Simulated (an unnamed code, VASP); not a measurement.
# One calculation of LuAs, two programs

```xyz
4
Lattice="3.8555 0.0000 0.0000 0.0000 3.8555 0.0000 0.0000 0.0000 32.6033" Properties=species:S:1:pos:R:3 pbc="T T T"
Lu    0.0000    0.0000   14.0574
Lu    0.0000    0.0000   18.5455
As    1.9277    1.9277   14.0852
As    1.9277    1.9277   18.5184
```

Alike in both runs: functional PBE; dispersion D3(BJ); k mesh 12 × 12 × 1; occupations gaussian, width 0.1 eV; no spin polarisation.

The unnamed code relaxed the structure, and its values are those at the end. VASP's run is a single point on that final structure, the one shown.

```csv
,VASP,unnamed code
version,VASP 6.6.1,unnamed code
potentials or method,"VASP PAW PBE potentials, release 64 (Lu, As)","scalar-relativistic, plane waves, PAW"
plane-wave cutoff (eV),520,420
valence electrons in the cell,60,80
```

The unnamed code gave:

| Item | Value |
| --- | --- |
| gap on the k mesh at the Fermi level (eV) | none |
| work function, face that differs most (eV) | 3.57 |

Problem. What did VASP give for the same quantities?

Solution. gap on the k mesh at the Fermi level (eV): none; work function, face that differs most (eV): 3.55.

A gap of «none» marks a metal or a gap that the smearing closes. The two sets of potentials don't hold the same shells in valence. The unnamed code warned: «stress_scf_threshold_loose».

Spin-orbit coupling is left out, which matters for the levels of Lu.

Run times:

|  | unnamed code | VASP |
| --- | --- | --- |
| wall time | 44 s | not given |
| run on | 8 threads | 1 core |
| processor | Intel Xeon 6975P-C (Granite Rapids) | AMD EPYC 9R45 (Zen 5) |
| launch command | `dft run input.yaml --threads 8 --pin off --max-ram 14336MiB --backend cpu --events-out ev --progress --plain --runs-dir out` | `mpirun -np 1 vasp_std > vasp.out` |

Each time is that of a single run on a host shared with other jobs, which can slow it. The unnamed code's time covers its whole relaxation, of 7 steps. The unnamed code was a development build.
